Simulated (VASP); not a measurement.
# TlI (distorted zincblende), PBEsol single-point calculation: the unnamed code's output and VASP's

```cif
data_structure
_symmetry_space_group_name_H-M 'P 1'
_symmetry_Int_Tables_number 1
_cell_length_a 5.6076
_cell_length_b 5.7387
_cell_length_c 5.4391
_cell_angle_alpha 61.922
_cell_angle_beta 61.544
_cell_angle_gamma 57.334
_cell_volume 124.04
loop_
_atom_site_label
_atom_site_type_symbol
_atom_site_fract_x
_atom_site_fract_y
_atom_site_fract_z
_atom_site_occupancy
Tl1 Tl 0.00590 0.98720 0.99590 1
I1 I 0.25960 0.23680 0.23930 1
```

The unnamed code printed

```
SCF 1 converged in 6 iterations: F = -18728.834211 eV  dr2 = 2.72e-8
  greatest PAW one-centre occupation: 0.999 electrons in one spin orbital (limit 2), on the I atom at site 1 (counted from 0), in its partial waves of l = 2
SCF converged after 6 iterations
Free energy (F): -18728.834211 eV
Harris-Foulkes:  -18728.834211 eV  (|F-HF|=3.84e-8)
Internal energy: -18728.834211 eV  (E = F + TS)
E sigma→0 (E₀):  -18728.834211 eV
Fermi energy:    2.740890 eV
--- Per-component energies (eV) ---
  E_band       = -531.258551
  E_kinetic    = 519.483486
  E_local      = -3952.545158  (includes V_loc(G=0)·N_el)
  E_nonlocal   = 231.045888
  E_hartree    = 1813.472082
  E_xc         = -355.149983
  E_vxc        = -269.091904  (∫ρ·V_xc dr)
  E_paw        = -14751.790164  (= ΣΔE_a)
  E_vpaw       = -687.091291  (= ΣTr[D̂ρ^β])
  E_aug_tail   = 0.000051  (compensation charges beyond the density's cutoff)
  E_ewald      = -2233.800822
  E_core_change = 0.450407  (= ΣΔE_core)
  E_smearing   = -0.000000  (= −TS)
  E_closure    = -0.000000  (closes the sum)
  Σ components = -18728.834211   (vs F -18728.834211, Δ=0.00e0)
--- Forces (eV/Å), atoms counted from 1 ---
  atom   1  Tl    -0.05539062     0.00956356     0.01406898
  atom   2  I      0.05532045    -0.00953336    -0.01406066
  max |Σ_I F_I| component: 7.02e-5 eV/Å
--- Stress (GPa, compression-positive) ---
       -0.613769      -0.020708      -0.024138
       -0.020708      -0.610699       0.106864
       -0.024138       0.106864      -0.785301
  P = ⅓ Tr σ = -0.6699 GPa (-6.699 kbar)
--- Band table (eV; the first three rows and the last of 112) ---
  k-point 0: bands = ["-42.0767", "-42.0749", "-42.0734", "-42.0657", "-42.0653", "-9.8336", "-8.7260", "-8.7140", "-8.7131", "-8.6995", "-8.6872", "-2.5493", "0.3071", "0.4581", "0.4763", "4.9812", "5.0247", "5.1778", "6.8580"]
  k-point 1: bands = ["-42.0767", "-42.0749", "-42.0734", "-42.0657", "-42.0653", "-9.8279", "-8.7215", "-8.7123", "-8.7006", "-8.6948", "-8.6838", "-2.7188", "0.2757", "0.4094", "0.5382", "4.8037", "5.1308", "5.2978", "7.6321"]
  k-point 2: bands = ["-42.0767", "-42.0749", "-42.0734", "-42.0657", "-42.0653", "-9.8174", "-8.7176", "-8.7096", "-8.7005", "-8.6878", "-8.6407", "-3.0227", "0.1736", "0.3339", "0.5953", "4.9640", "5.3478", "5.4907", "8.3818"]
  k-point 111: bands = ["-42.0767", "-42.0749", "-42.0734", "-42.0657", "-42.0653", "-9.8106", "-8.7166", "-8.7109", "-8.6975", "-8.6863", "-8.6067", "-3.2196", "0.1445", "0.2826", "0.6302", "5.2543", "5.4673", "5.5930", "8.5362"]
```

Datasets and cutoffs are each program's own. VASP's cell holds 20 valence electrons and the unnamed code's 30. The unnamed code's stress includes a Pulay correction; VASP's doesn't.

**Question.** What does VASP give for the same cell and level of theory?

**Answer.** gap between bands v and c on the k mesh 2.57 eV; least direct gap on the k mesh 2.75 eV; pressure -0.7 GPa; largest force 0.06 eV/Å.

From OUTCAR

```
k-points           NKPTS =    112   k-points in BZ     NKDIM =    112   number of bands    NBANDS=     17

   NELECT =      20.0000    total number of electrons

   dimension x,y,z NGX =    42 NGY =   48 NGZ =   40
   dimension x,y,z NGXF=    84 NGYF=   96 NGZF=   80

  energy-cutoff  :      520.00
  volume of cell :      124.04
      direct lattice vectors                 reciprocal lattice vectors
     0.028500000  3.784600000  4.137800000    -0.130495563  0.131921813  0.121912087
     3.888100000 -0.054200000  4.220500000     0.128634670 -0.128650534  0.116783007
     3.856400000  3.835500000 -0.022500000     0.130581543  0.128733112 -0.118643943

 k-points in reciprocal lattice and weights: KPOINTS created by Atomic Simulation Env
   0.00000000  0.00000000  0.00000000       0.005
   0.16666667 -0.00000000  0.00000000       0.009
   0.33333333 -0.00000000 -0.00000000       0.009
   0.50000000 -0.00000000 -0.00000000       0.005
   0.00000000  0.16666667 -0.00000000       0.009
   0.16666667  0.16666667 -0.00000000       0.009
   0.33333333  0.16666667 -0.00000000       0.009
   0.50000000  0.16666667  0.00000000       0.009
   ...

 E-fermi :   0.2047

 k-point     1 :       0.0000    0.0000    0.0000
  band No.  band energies     occupation
      1     -11.5124      2.00000
      2     -10.4044      2.00000
      3     -10.3920      2.00000
      4     -10.3908      2.00000
      5     -10.3779      2.00000
      6     -10.3649      2.00000
      7      -4.2456      2.00000
      8      -1.3771      2.00000
      9      -1.2263      2.00000
     10      -1.2082      2.00000
     11       3.2918      0.00000
     12       3.3353      0.00000
     13       3.4887      0.00000
     14       5.1678      0.00000
     15       7.4752      0.00000
     16       8.2604      0.00000
     17       8.3569      0.00000

 k-point     2 :       0.1667   -0.0000    0.0000
  band No.  band energies     occupation
      1     -11.5061      2.00000
      2     -10.3998      2.00000
      3     -10.3915      2.00000
      4     -10.3778      2.00000
      5     -10.3706      2.00000
      6     -10.3600      2.00000
      7      -4.4392      2.00000
      8      -1.3927      2.00000
      9      -1.2597      2.00000
     10      -1.1631      2.00000
     11       3.1634      0.00000
     12       3.4555      0.00000
     13       3.5338      0.00000
     14       5.9951      0.00000
     15       7.1605      0.00000
     16       7.7078      0.00000
     17       8.5507      0.00000

 k-point     3 :       0.3333   -0.0000   -0.0000
  band No.  band energies     occupation
      1     -11.4946      2.00000
      2     -10.3961      2.00000
      3     -10.3903      2.00000
      4     -10.3759      2.00000
      5     -10.3645      2.00000
      6     -10.3079      2.00000
      7      -4.7797      2.00000
      8      -1.5048      2.00000
      9      -1.3528      2.00000
     10      -1.0723      2.00000
     11       3.3423      0.00000
     12       3.6794      0.00000
     13       3.7745      0.00000
     14       6.7077      0.00000
     15       7.4100      0.00000
     16       7.6096      0.00000
     17       8.3395      0.00000

 k-point     4 :       0.5000   -0.0000   -0.0000
  band No.  band energies     occupation
      1     -11.4894      2.00000
      2     -10.3948      2.00000
      3     -10.3900      2.00000
      4     -10.3747      2.00000
      5     -10.3633      2.00000
      6     -10.2772      2.00000
      7      -4.9346      2.00000
      8      -1.5621      2.00000
      9      -1.3964      2.00000
     10      -1.0692      2.00000
     11       3.6306      0.00000
     12       3.8108      0.00000
     13       3.8726      0.00000
     14       6.8352      0.00000
     15       7.4839      0.00000
     16       8.0083      0.00000
     17       8.0564      0.00000

 k-point     5 :       0.0000    0.1667   -0.0000
  band No.  band energies     occupation
      1     -11.5067      2.00000
      2     -10.4005      2.00000
      3     -10.3907      2.00000
      4     -10.3791      2.00000
      5     -10.3728      2.00000
      6     -10.3612      2.00000
      7      -4.4185      2.00000
      8      -1.4094      2.00000
      9      -1.2510      2.00000
     10      -1.1540      2.00000
     11       3.1080      0.00000
     12       3.4490      0.00000
     13       3.6232      0.00000
     14       5.9126      0.00000
     15       7.2780      0.00000
     16       7.7435      0.00000
     17       8.4659      0.00000

 ...

  Total       -0.4891716     -0.4865859     -0.6218736     -0.0161274      0.0835952     -0.0190532
  in kB       -6.3185062     -6.2851067     -8.0325846     -0.2083133      1.0797784     -0.2461050
  external PRESSURE =      -6.8787325 kB  Pullay stress =       0.0000000 kB

 POSITION                                       TOTAL-FORCE (eV/Angst)
 -----------------------------------------------------------------------------------
      7.67909      3.78860      4.16848        -0.055607      0.009741      0.014095
      1.85094      1.88748      2.06820         0.055607     -0.009741     -0.014095
 -----------------------------------------------------------------------------------
    total drift:                               -0.000111     -0.000177      0.000184

  FREE ENERGIE OF THE ION-ELECTRON SYSTEM (eV)
  ---------------------------------------------------
  free  energy   TOTEN  =        -5.2556312725 eV

  energy  without entropy=       -5.2556312725  energy(sigma->0) =       -5.25563127
```

Cost: the PBEsol single point behind this (2 atoms in its input) took 4.2 min on one MPI rank of Intel Xeon Platinum 8488C. Command: `mpirun -np 1 vasp_std`. The host was shared with other jobs, which can slow a run.
